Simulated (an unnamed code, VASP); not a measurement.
**ZnSe in two plane-wave programs**

One calculation is typed for both programs; each brings its own data sets. How far apart do they land? The cell is generated by rule, not measured, and may not be a known phase. The structure shown is the end of the unnamed-code relaxation below.

Method: plane waves, with VASP 6.6.1 beside it; LDA, in the unnamed code.

### 1. Set-up

The structure is trigonal, space group R3m (No. 160). The conventional cell has a = 4.059 Å, b = 4.059 Å, c = 9.445 Å, α = 90.00°, β = 90.00°, γ = 120.00°. Nearest to Zn lie 4 Se at 2.42 to 2.46 Å. Nearest to Se lie 4 Zn at 2.42 to 2.46 Å. Farther neighbours and most contacts between anions are not listed.

### 2. The unnamed code: relaxation, LDA

The unnamed code runs on its default PAW (the set named soft_2) files.

This run makes the geometry at which the two programs are then compared.

Input file input.yaml:

```yaml
crystal:
  lattice:
    - [4.059, 0.0, 0.0]
    - [-2.0295, 3.515197114, 0.0]
    - [0.0, 0.0, 9.9416165741]
  atoms:
    - { symbol: Zn, position: [0.0, 0.0, 0.0] }
    - { symbol: Se, position: [0.0, 0.0, 0.25] }
    - { symbol: Zn, position: [0.3333333333, 0.6666666667, 0.3333333333] }
    - { symbol: Se, position: [0.3333333333, 0.6666666667, 0.5833333333] }
    - { symbol: Zn, position: [0.6666666667, 0.3333333333, 0.6666666667] }
    - { symbol: Se, position: [0.6666666667, 0.3333333333, 0.9166666667] }
kpoints:
  mp_grid: { grid: [6, 6, 4] }
scf:
  occupations: { method: fixed }
  max_iter: 120
hamiltonian:
  xc: lda
output: {}
relax:
  f_tol: 0.01
  max_steps: 40
  cell: { fix: [a, b, angles] }
```

Run with:

```bash
$ dft run input.yaml --threads 4 --pin off --max-ram 10240MiB --backend cpu --events-out ev --progress --plain --runs-dir out
```

Numbers of over 12 decimals in the logs are rounded to 6 here.

The log of the run:

```text
Engine: dft, x86_64-unknown-linux-gnu
Pseudopotentials: kind: paw
Pseudopotential: Zn, paw, valence charge 12, recommended cutoff 420 eV (normal), Zn.paw
Pseudopotential: Se, paw, valence charge 16, recommended cutoff 420 eV (normal), Se.paw
Functional definition: SPW92
  exchange = slater_x
  correlation = pw_c
Crystal: 6 atoms, lattice volume = 141.849 Å³
Basis set: ecut = 420 eV, 2793 PW (Γ)
Bands: 51, of which v1, the nominal top of the filled ones, is band 42 counted from 1 (41 counted from 0)
Symmetry: 18 space group operations
Space group: R3m (ITA 160), of the structure as read, at distance tolerance 5.2e-5 Å
k-points: 24 of 144 (time reversal used)
Non-local potential: Zn, projectors of the file, l = 0: 2, l = 1: 2, l = 2: 3, l = 3: 1
Non-local potential: Se, projectors of the file, l = 0: 2, l = 1: 2, l = 2: 3, l = 3: 1
PAW form: soft (Blöchl's): semilocal exchange-correlation on the pseudo side does not see the compensation charge
PAW frozen core: Zn, regenerated for the run's functional, and the local potential with it (the file was generated under x = pbe(κ = 0.804, μ = 0.219515), c = pbe(β = 0.066725))
PAW frozen core: Se, regenerated for the run's functional, and the local potential with it (the file was generated under x = pbe(κ = 0.804, μ = 0.219515), c = pbe(β = 0.066725))
PAW one-centre angular grid: Zn, 590 points (default); XC on 64 Gauss nodes
PAW one-centre angular grid: Se, 590 points (default); XC on 64 Gauss nodes
Initial density: superposition of atomic densities (neutral atoms: chi_scale 0, normalization atom), corrected by the library's trained network
Initial wavefunctions: pseudopotential atomic-orbital guess
Functional: x = slater, c = lda
SCF iter   1: F=—  HF=-25892.326481 eV  |F-HF|=—  |Δ(HF+E_count)|=         —  Δρ=5.26e-3  dr2=2.52e-2  ethr=1.77e-3  ⟨swp⟩=5.2  Hψ=4240  notcnv=0  defer=153
preconditioner: auto → Resta (q_TF=auto, 2.500 Å⁻¹)  ε∞=5.4  [insulator: Δε(μ)=0.841 eV  Ē_g=10.911 eV  n_scr=36 (ndim 8)  ℏωp=22.9 eV  f_vac=0.129  ε∞_Penn≈5.4]
SCF iter   2: F=—  HF=-25892.320090 eV  |F-HF|=—  |Δ(HF+E_count)|=   6.39e-3  Δρ=2.47e-3  dr2=7.22e-3  ethr=3.00e-5  ⟨swp⟩=2.0  Hψ=2046  notcnv=0  defer=162
SCF iter   3: F=—  HF=-25892.319149 eV  |F-HF|=—  |Δ(HF+E_count)|=   9.41e-4  Δρ=1.64e-3  dr2=1.95e-3  ethr=8.59e-6  ⟨swp⟩=2.1  Hψ=1764  notcnv=0  defer=114
automatic band count: iteration 3 solves 49 bands in place of 51: the levels show a gap, and the empty bands left out lie too high to hold charge; the band table lists the bands solved (type scf.n_extra_bands for more)
SCF iter   4: F=—  HF=-25892.318487 eV  |F-HF|=—  |Δ(HF+E_count)|=   6.62e-4  Δρ=3.12e-4  dr2=1.33e-4  ethr=2.32e-6  ⟨swp⟩=2.0  Hψ=1761  notcnv=0  defer=113
SCF iter   5: F=—  HF=-25892.318498 eV  |F-HF|=—  |Δ(HF+E_count)|=   1.03e-5  Δρ=1.20e-4  dr2=2.41e-5  ethr=1.59e-7  ⟨swp⟩=2.0  Hψ=1500  notcnv=0  defer=45
SCF iter   6: F=—  HF=-25892.318509 eV  |F-HF|=—  |Δ(HF+E_count)|=   1.16e-5  Δρ=1.96e-5  dr2=7.96e-7  ethr=2.87e-8  ⟨swp⟩=2.0  Hψ=1259  notcnv=0  defer=44
SCF iter   7: F=-25892.318510 eV  HF=-25892.318510 eV  |F-HF|=9.46e-9  |Δ(HF+E_count)|=   4.01e-7  Δρ=4.50e-6  dr2=3.08e-8  ethr=1.19e-10  ⟨swp⟩=2.9  Hψ=4550  notcnv=0
SCF 1 converged in 7 iterations: F = -25892.318510 eV  dr2 = 3.08e-8
  greatest PAW one-centre occupation: 1.000 electrons in one spin orbital (limit 2), on the Se atom at site 5 (counted from 0), in its partial waves of l = 2
relax step   1: F+E_penalty+E_count = -25892.31850965 eV  Δ(F+E_penalty+E_count) = +0.000e0 eV  max|allowed force component| = 5.065e-4 eV/Å  Δτ_max = 0.0000 Å  P = -5.322 GPa  Ω = 141.849 Å³  fix = [a, b, alpha, beta, gamma]  reactions: a -5.304, b -5.304 GPa  (7 SCF iters, dr2 threshold 1.00e-7 eV, accepted)
[...]
relax step   2: F+E_penalty+E_count = -25892.43971433 eV  Δ(F+E_penalty+E_count) = -1.212e-1 eV  max|allowed force component| = 3.154e-2 eV/Å  Δτ_max = 0.0284 Å  P = -2.923 GPa  Ω = 135.402 Å³  energy of the carried Pulay correction = +1.579e-3 eV  fix = [a, b, alpha, beta, gamma]  reactions: a -4.081, b -4.081 GPa  (7 SCF iters, dr2 threshold 6.00e-7 eV, accepted)
[...]
relax step   3: F+E_penalty+E_count = -25892.44092712 eV  Δ(F+E_penalty+E_count) = -1.213e-3 eV  max|allowed force component| = 4.343e-3 eV/Å  Δτ_max = 0.0008 Å  P = -2.630 GPa  Ω = 134.758 Å³  energy of the carried Pulay correction = +1.740e-3 eV  fix = [a, b, alpha, beta, gamma]  reactions: a -3.970, b -3.970 GPa  (5 SCF iters, dr2 threshold 6.00e-7 eV, accepted)
[...]
relax step   4: F+E_penalty+E_count = -25892.43934392 eV  Δ(F+E_penalty+E_count) = +1.583e-3 eV  max|allowed force component| = 4.041e-3 eV/Å  Δτ_max = 0.0000 Å  P = -2.632 GPa  Ω = 134.758 Å³  fix = [a, b, alpha, beta, gamma]  reactions: a -3.970, b -3.970 GPa  stress off target by 4.42e-2 GPa on what of the cell is left free  SCF on the basis re-selected at this cell (its energy is not comparable with the rows above)  (7 SCF iters)
basis re-selected at this cell: Δ(F+E_penalty+E_count) = +1.583e-3 eV, ΔP = -0.002 GPa vs the last step (what re-selecting the basis moved, of the pressure what is left beyond the Pulay correction that the steps carried, after the strain that the cell walked since its last selection, with what the two solves' SCF thresholds leave and, on support functions, any second-order correction that the steps lacked; it is no measure of the basis error at this ecutwfc). The dense FFT grid was sized anew with the basis: this SCF ran on 30×30×64 points, the steps before it on 30×30×72, so part of this shift can come from that change (see relax.cell in the input reference). [rest of the remark cut]
SCF converged after 7 iterations
Free energy (F): -25892.439344 eV
Harris-Foulkes:  -25892.439344 eV  (|F-HF|=0.00e0)
Internal energy: -25892.439344 eV  (E = F + TS)
E sigma→0 (E₀):  -25892.439344 eV
Fermi energy:    6.794844 eV
--- Per-component energies (eV) ---
  E_band       = -1169.850229
  E_kinetic    = 753.302659
  E_local      = -13148.145563  (includes V_loc(G=0)·N_el)
  E_nonlocal   = 83.176696
  E_hartree    = 6076.272909
  E_xc         = -717.337255
  E_vxc        = -456.118753  (∫ρ·V_xc dr)
  E_paw        = -10750.292563  (= ΣΔE_a)
  E_vpaw       = -554.608172  (= ΣTr[D̂ρ^β])
  E_aug_tail   = -0.002833  (compensation charges beyond the density's cutoff)
  E_ewald      = -8200.736905
  E_core_change = 11.323511  (= ΣΔE_core)
  E_smearing   = -0.000000  (= −TS)
  E_closure    = 0.000000  (closes the sum)
  Σ components = -25892.439344   (vs F -25892.439344, Δ=0.00e0)
--- Forces (eV/Å), atoms counted from 1 ---
  atom   1  Zn     0.00000000     0.00000000     0.00404061
  atom   2  Se    -0.00000000    -0.00000000    -0.00404053
  atom   3  Zn    -0.00000000     0.00000000     0.00404061
  atom   4  Se     0.00000000    -0.00000000    -0.00404053
  atom   5  Zn     0.00000000     0.00000000     0.00404061
  atom   6  Se     0.00000000    -0.00000000    -0.00404053
  max |Σ_I F_I| component: 2.33e-7 eV/Å
--- Stress (GPa, compression-positive) ---
       -3.970358       0.000000       0.000000
       -0.000000      -3.970358      -0.000000
        0.000000      -0.000000       0.044163
  P = ⅓ Tr σ = -2.6322 GPa (-26.322 kbar)
--- Relaxed structure (3 steps of the walk, 3 accepted, 1 SCFs on fresh bases) ---
  F+E_penalty+E_count = -25892.43934392 eV   max|allowed force component| = 4.041e-3 eV/Å   (the final SCF, on the basis selected at the relaxed cell)
  cell:  # Å, volume = 134.7576 Å³
    - [4.059000, 0, 0]
    - [-2.029500, 3.515197, 0]
    - [0, 0, 9.444621]
  atoms:
    - { symbol: Zn, position: [0, 0, -0.00293671] }
    - { symbol: Se, position: [0, 0, 0.252937] }
    - { symbol: Zn, position: [0.333333, 0.666667, 0.330397] }
    - { symbol: Se, position: [0.333333, 0.666667, 0.586270] }
    - { symbol: Zn, position: [0.666667, 0.333333, 0.663730] }
    - { symbol: Se, position: [0.666667, 0.333333, 0.919603] }
```

Elapsed: 12 s, on 4 threads of Intel Xeon 6975P-C (Granite Rapids), shared host; peak memory 0.52 GiB.

### 3. VASP: single point, LDA

The same cell, functional (in two slightly different forms) and mesh now go to VASP, with its own data sets.

Lines of VASP's logs that name or quote its potential files are left out.

Input file INCAR:

```
SYSTEM = ZnSe
PREC = Accurate
ENCUT = 500
EDIFF = 1E-06
NELM = 120
ISMEAR = 0
SIGMA = 0.01
LREAL = .FALSE.
ALGO = Normal
GGA = CA
NBANDS = 33
LORBIT = 11
LWAVE = .FALSE.
LCHARG = .FALSE.
ISIF = 2
LASPH = .TRUE.
GGA_COMPAT = .FALSE.
EFERMI = MIDGAP
KPAR = 2
```

Input file POSCAR:

```
ZnSe
1.0
    4.0590000000      0.0000000000      0.0000000000
   -2.0295000000      3.5151971140      0.0000000000
    0.0000000000      0.0000000000      9.4446207014
Zn Se
3 3
Direct
    0.0000000000      0.0000000000      0.9970632861
    0.3333333333      0.6666666667      0.3303966194
    0.6666666667      0.3333333333      0.6637299527
    0.0000000000      0.0000000000      0.2529367139
    0.3333333333      0.6666666667      0.5862700473
    0.6666666667      0.3333333333      0.9196033806
```

Input file KPOINTS:

```
Automatic mesh
0
Gamma
6 6 4
0 0 0
```

The projector-augmented-wave data sets are Zn and Se (LDA family, release 64).

Run with:

```bash
$ mpirun -np 2 vasp_std
```

The log of the run:

```text
[banner, memory and clock lines left out]
running    2 mpi-ranks, on    1 nodes
 distrk:  each k-point on    1 cores,    2 groups
 distr:  one band on    1 cores,    1 groups

 POSCAR found type information on POSCAR ZnSe
 POSCAR found :  2 types and       6 ions
 LDA part: xc-table for (Slater(with rela. corr.)+CA(PZ))
 , standard interpolation
 POSCAR, INCAR and KPOINTS ok, starting setup
 FFT: planning ... GRIDC
 FFT: planning ... GRID_SOFT
 FFT: planning ... GRID
 WAVECAR not read
 entering main loop
       N       E                     dE             d eps       ncg     rms          rms(c)
DAV:   1     0.376762031938E+03    0.37676E+03   -0.24727E+04  1584   0.183E+03
DAV:   2     0.189496116434E+02   -0.35781E+03   -0.34838E+03  1602   0.393E+02
DAV:   3    -0.217585140154E+02   -0.40708E+02   -0.40430E+02  1861   0.130E+02
DAV:   4    -0.229398004833E+02   -0.11813E+01   -0.11790E+01  1792   0.218E+01
DAV:   5    -0.229509961279E+02   -0.11196E-01   -0.11190E-01  1915   0.210E+00    0.850E+00
DAV:   6    -0.220614622887E+02    0.88953E+00   -0.23235E+00  2114   0.360E+01    0.646E+00
DAV:   7    -0.220315975949E+02    0.29865E-01   -0.15395E+00  1719   0.649E+00    0.221E+00
DAV:   8    -0.220177101229E+02    0.13887E-01   -0.47081E-02  1992   0.236E+00    0.588E-01
DAV:   9    -0.220155940606E+02    0.21161E-02   -0.13215E-02  2032   0.152E+00    0.128E-01
DAV:  10    -0.220155736809E+02    0.20380E-04   -0.67354E-04  1917   0.341E-01    0.727E-02
DAV:  11    -0.220156006729E+02   -0.26992E-04   -0.16277E-04  2052   0.102E-01    0.113E-02
DAV:  12    -0.220155975760E+02    0.30969E-05   -0.37658E-05  2054   0.101E-01    0.484E-03
DAV:  13    -0.220155978081E+02   -0.23210E-06   -0.37455E-06  1520   0.190E-02
   1 F= -.22015598E+02 E0= -.22015598E+02  d E =0.000000E+00
```

Parts of OUTCAR (step 3):

```text
ion  position               nearest neighbor table
   1  0.000  0.000  0.997-   4 2.42   6 2.46   6 2.46   6 2.46
   2  0.333  0.667  0.330-   5 2.42   4 2.46   4 2.46   4 2.46
   3  0.667  0.333  0.664-   6 2.42   5 2.46   5 2.46   5 2.46
   4  0.000  0.000  0.253-   1 2.42   2 2.46   2 2.46   2 2.46
   5  0.333  0.667  0.586-   2 2.42   3 2.46   3 2.46   3 2.46
   6  0.667  0.333  0.920-   3 2.42   1 2.46   1 2.46   1 2.46

  LATTYP: Found a hexagonal cell.
 ALAT       =     4.0590000000
 C/A-ratio  =     2.3268343684

 Subroutine GETGRP returns: Found  6 space group operations
 (whereof  6 operations were pure point group operations)

The static configuration has the point symmetry C_3v.

 Found     24 irreducible k-points:

   k-points           NKPTS =     24   k-points in BZ     NKDIM =     24   number of bands    NBANDS=     33

   dimension x,y,z NGX =    30 NGY =   30 NGZ =   70
   dimension x,y,z NGXF=    60 NGYF=   60 NGZF=  140

   ENCUT  =  500.0 eV  36.75 Ry    6.06 a.u.   7.40  7.40 17.22*2*pi/ulx,y,z

   NELECT =      54.0000    total number of electrons

 k-points in reciprocal lattice and weights: Automatic mesh
   0.00000000  0.00000000  0.00000000       0.007
   0.16666667  0.00000000  0.00000000       0.042
   0.33333333  0.00000000  0.00000000       0.042
   0.50000000  0.00000000  0.00000000       0.021
   0.16666667  0.16666667  0.00000000       0.042
   0.33333333  0.16666667  0.00000000       0.083
   0.33333333  0.33333333  0.00000000       0.014
   0.00000000  0.00000000  0.25000000       0.014
   0.16666667  0.00000000  0.25000000       0.042
[...]
0.33333333  0.16666667  0.50000000       0.083
   0.33333333  0.33333333  0.50000000       0.014

 average (electrostatic) potential at core
       1 -38.1183       2 -38.1183       3 -38.1183       4 -62.0819       5 -62.0819
       6 -62.0819

 E-fermi :   2.2520

 k-point     1 :       0.0000    0.0000    0.0000
  band No.  band energies     occupation
    ...
     23       0.7577      2.00000
     24       0.7577      2.00000
     25       1.5362      2.00000
     26       1.5362      2.00000
     27       1.7863      2.00000
     28       2.7177      0.00000
     29       3.8437      0.00000
     30       3.8437      0.00000
     31       7.1307      0.00000
     32       7.1307      0.00000
    ...

 k-point     2 :       0.1667    0.0000    0.0000
  band No.  band energies     occupation
    ...
     23       0.0280      2.00000
     24       0.1622      2.00000
     25       0.7559      2.00000
     26       1.1731      2.00000
     27       1.4841      2.00000
     28       4.1718      0.00000
     29       4.8671      0.00000
     30       5.0045      0.00000
     31       6.9491      0.00000
     32       7.0627      0.00000
    ...

 k-point     3 :       0.3333    0.0000    0.0000
  band No.  band energies     occupation
    ...
     23      -0.5145      2.00000
     24      -0.5133      2.00000
     25       0.4000      2.00000
     26       0.5651      2.00000
     27       0.6893      2.00000
     28       4.6326      0.00000
     29       4.9625      0.00000
     30       5.4415      0.00000
     31       5.7932      0.00000
     32       7.5297      0.00000
    ...

  Total       -3.0775941     -3.0775941      0.3253640      0.0000000      0.0000000     -0.0000000
  in kB      -36.5905278    -36.5905278      3.8683591      0.0000000      0.0000000     -0.0000000
  external PRESSURE =     -23.1042322 kB  Pullay stress =       0.0000000 kB

  energy-cutoff  :      500.00
  volume of cell :      134.76
      direct lattice vectors                 reciprocal lattice vectors
     4.059000000  0.000000000  0.000000000     0.246366100  0.142239534  0.000000000
    -2.029500000  3.515197114  0.000000000     0.000000000  0.284479068  0.000000000
     0.000000000  0.000000000  9.444620701     0.000000000  0.000000000  0.105880377

 POSITION                                       TOTAL-FORCE (eV/Angst)
 -----------------------------------------------------------------------------------
      0.00000      0.00000      9.41688         0.000000     -0.000000     -0.001649
     -0.00000      2.34346      3.12047         0.000000     -0.000000     -0.001649
      2.02950      1.17173      6.26868         0.000000     -0.000000     -0.001649
      0.00000      0.00000      2.38889         0.000000      0.000000      0.001649
     -0.00000      2.34346      5.53710        -0.000000      0.000000      0.001649
      2.02950      1.17173      8.68531        -0.000000      0.000000      0.001649
 -----------------------------------------------------------------------------------
    total drift:                                0.000002     -0.000000      0.000269

  FREE ENERGIE OF THE ION-ELECTRON SYSTEM (eV)
  ---------------------------------------------------
  free  energy   TOTEN  =       -22.0155978081 eV

  energy  without entropy=      -22.0155978081  energy(sigma->0) =      -22.01559781

 total charge
# of ion       s       p       d       tot
------------------------------------------
    1        0.548   0.462   9.785  10.796
    2        0.548   0.462   9.785  10.796
    3        0.548   0.462   9.785  10.796
    4        1.442   2.417   0.031   3.890
    5        1.442   2.417   0.031   3.890
    6        1.442   2.417   0.031   3.890
--------------------------------------------------
tot          5.970   8.640  29.449  44.059

[... 3 further parts left out ...]
```

The run ends at a pressure of -2.31 GPa, with forces up to 0.0016 eV/Å.

### 4. Side by side

Known differences besides the potentials themselves: the two LDA forms differ slightly; fixed occupations in the unnamed code, narrow Gaussian smearing in VASP; the data sets hold 84 valence electrons in the unnamed code (on its default PAW (the set named soft_2) files) and 54 in VASP; the cutoff is 420 eV in the unnamed code and 500 eV in VASP; VASP's log shows a relativistic correction to its local exchange, the unnamed code's none; the unnamed code's pressure holds a Pulay correction, VASP's none. Total energies have different zeros and are not compared.

Both answers:

| quantity | unnamed code | VASP | difference |
| --- | --- | --- | --- |
| pressure (GPa) | -2.63 | -2.31 | -0.32 |
| gap on the k mesh (eV) | 0.898 | 0.931 | -0.033 |

The largest component of a force difference here is 6 meV/Å. A gap on the mesh is an upper bound, since the band edges may lie between its points.

### 5. Results

```json
{
 "difference in gap on the k mesh (single point, LDA)": "-0.033 eV"
}
```

In words: The difference in gap on the k mesh is -0.033 eV (single point, LDA), within the 0.08 eV picked in this series as the mark of a large difference. The data sets hold unlike numbers of valence electrons (84 in the unnamed code and 54 in VASP), so part of the differences may come from the potentials. Such differences can come from data sets, numerical settings and the points named under the comparisons, not from the functional's error against experiment.

[Lines on the potential files, build, host, timing and source positions are cut from VASP's logs without a mark.]

[Logs are printed without paths, hosts, clocks, repeated set-up lines and the standing remarks that a program may print on its own settings, such as how far it seeks lower states.]

[Hosts, paths, dates, database ids (printed as entryN), source tags and the programs' standing remarks are cut or masked in the printed files.]

[VASP runs that did not converge can be left out without a line of their own.]
